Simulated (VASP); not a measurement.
All values below come from PBEsol GGA, VASP's PBE PAW potentials (set 64) (plane waves; VASP).

VASP input:

File POSCAR:
```
Ag
9.4389690
  0.3017313403  -0.0000000010   0.0000000000
 -0.1508656190   0.2613069809   0.0000000000
  0.0000000000   0.0000000000   0.4999999748
Ag
2
Cart
 -0.0000001168   0.1742047407   0.1249999937
  0.1508658381   0.0871022392   0.3749999811
```

**KPOINTS**
```
k-points along high-symmetry lines
10
Line-mode
Reciprocal
  0.000000   0.000000   0.000000 ! GAMMA
  0.500000   0.000000   0.000000 ! M

  0.500000   0.000000   0.000000 ! M
  0.333333   0.333333   0.000000 ! K

  0.333333   0.333333   0.000000 ! K
  0.000000   0.000000   0.000000 ! GAMMA

  0.000000   0.000000   0.000000 ! GAMMA
  0.000000   0.000000   0.500000 ! A

  0.000000   0.000000   0.500000 ! A
  0.500000   0.000000   0.500000 ! L

  0.500000   0.000000   0.500000 ! L
  0.333333   0.333333   0.500000 ! H

  0.333333   0.333333   0.500000 ! H
  0.000000   0.000000   0.500000 ! A

  0.500000   0.000000   0.500000 ! L
  0.500000   0.000000   0.000000 ! M

  0.333333   0.333333   0.500000 ! H
  0.333333   0.333333   0.000000 ! K
```

**INCAR**
```
# general
SYSTEM  = Ag
PREC    = Accurate
ENCUT   = 400
LREAL   = .False.
LASPH   = .True.
ICHARG  = 11

# electronic loop
EDIFF   = 1E-7
NELM    = 100
ALGO    = Normal
LMAXMIX = 4

# smearing
ISMEAR  = 0
SIGMA   = 0.05

# functional
GGA     = PS

# output
LWAVE   = .False.
LCHARG  = .False.
LORBIT  = 11
```

POTCAR, in this order: Ag (PBE.64 set). Program: vasp_std. Read from the step before: CHGCAR.

Output

### OSZICAR
```
       N       E                     dE             d eps       ncg     rms          rms(c)
DAV:   1     0.102288515996E+03    0.10229E+03   -0.10555E+04  2723   0.120E+03
DAV:   2    -0.572254484264E+01   -0.10801E+03   -0.10370E+03  2812   0.264E+02
DAV:   3    -0.672538141370E+01   -0.10028E+01   -0.10020E+01  3288   0.309E+01
DAV:   4    -0.672821073949E+01   -0.28293E-02   -0.28292E-02  3400   0.151E+00
DAV:   5    -0.672824071083E+01   -0.29971E-04   -0.29972E-04  3407   0.156E-01
DAV:   6    -0.672824116589E+01   -0.45506E-06   -0.45435E-06  3400   0.169E-02
DAV:   7    -0.672824117259E+01   -0.67057E-08   -0.76021E-08  2838   0.249E-03
   1 F= -.67282412E+01 E0= -.67274132E+01  d E =-.165596E-02
```

OUTCAR:
```
 val. band max:        9.2672167555   @ k =   0.0741   0.0741   0.0000

 cond. band min:       9.3190664590   @ k =   0.5000   0.0000   0.5000



 k-point     1 :       0.0000    0.0000    0.0000
  band No.  band energies     occupation
      1       0.5871      2.00000
      2       2.0388      2.00000
      3       3.6819      2.00000
      4       3.8422      2.00000
      5       3.8422      2.00000
      6       4.0830      2.00000
      7       4.0830      2.00000
      8       4.5255      2.00000
      9       4.5256      2.00000
     10       5.5442      2.00000
     11       5.5442      2.00000
     12       7.9822      2.00000
     13      12.1620      0.00000
     14      24.4317      0.00000
     15      26.0113      0.00000

 k-point     2 :       0.0556    0.0000    0.0000
  band No.  band energies     occupation
      1       0.6764      2.00000
      2       2.0940      2.00000
      3       3.6409      2.00000
      4       3.8790      2.00000
      5       3.8913      2.00000
      6       4.0620      2.00000
      7       4.1279      2.00000
      8       4.4788      2.00000
      9       4.4967      2.00000
     10       5.3484      2.00000
     11       5.5561      2.00000
     12       8.2837      2.00000
     13      12.1779      0.00000
     14      24.3016      0.00000
     15      25.9456      0.00000

 k-point     3 :       0.1111    0.0000    0.0000
  band No.  band energies     occupation
      1       0.9364      2.00000
      2       2.2446      2.00000
      3       3.5448      2.00000
      4       3.9417      2.00000
      5       4.0351      2.00000
      6       4.0460      2.00000
      7       4.2596      2.00000
      8       4.3152      2.00000
      9       4.4182      2.00000
     10       4.9765      2.00000
     11       5.5860      2.00000
     12       8.9986      2.00000
     13      12.2305      0.00000
     14      23.2645      0.00000
     15      25.2295      0.00000

...
```

The density is held fixed in this step, so its total energy and stress have no physical meaning. This crystal is a metal: the "val. band max" and "cond. band min" are only the highest filled and lowest empty levels among the k-points of the path, and the space between them is no band gap. The occupations, too, are set from the path's k-points alone.

The structure was generated: Ag was put into the hcp type (P6_3/mmc), which need not be its known phase. It was relaxed first.
